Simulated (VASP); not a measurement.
**Mg$_{3}$Tl (space group Pm-3m): computed properties**

Level of theory: PBEsol GGA, VASP's PBE PAW potentials (set 64) (plane waves; VASP).

| Item | Value |
|---|---|
| space group | Pm-3m (221) |
| cell | a = b = c = 4.468 Å, α = β = γ = 90.00° |
| volume per atom | 22.30 Å³/atom |
| band gap (over mesh and band path) | none (metal, semimetal or under 0.01 eV) |
| band gap with spin-orbit coupling | none (metallic) |
| density | 5.16 g/cm³ |
| optical Γ-point spectrum | 110 (×3), 173 (×3), 233 (×3) cm⁻¹ |
| C11 | 38.3 GPa |
| C12 | 40.4 GPa |
| C44 | 19.8 GPa |

Mg3Tl is taken in the cubic space group Pm-3m (No. 221), the Cu3Au type structure, Pearson symbol cP4. Conventional cell: a = 4.468 Å, b = 4.468 Å, c = 4.468 Å, α = 90.00°, β = 90.00°, γ = 90.00°. Mg on 3c sees 8 Mg at 3.160 Å and 4 Tl at 3.160 Å (cuboctahedral). Tl on 1a sees 12 Mg at 3.160 Å (cuboctahedral). (Neighbours: up to the widest gap in distance over summed covalent radii, below 1.35, at either atom.)

Finite-difference elastic constants of metals are sensitive to mesh and smearing; shear constants can be off by tens of GPa. Here C11 comes out below C12, so as computed the cubic cell is mechanically unstable against tetragonal shear; the margin is small enough that this uncertainty could reverse the verdict. Unless said otherwise, spin-orbit coupling is left out, though it shifts the bands of the heavy elements here.

The structure comes from a computed database's Mg3Tl entry (Pm-3m); how it stands against other phases isn't given here. It was relaxed first. Symmetry was kept, so distortions that lower it aren't found. The electron count is odd and the run is not spin-polarised, which forces a metal.
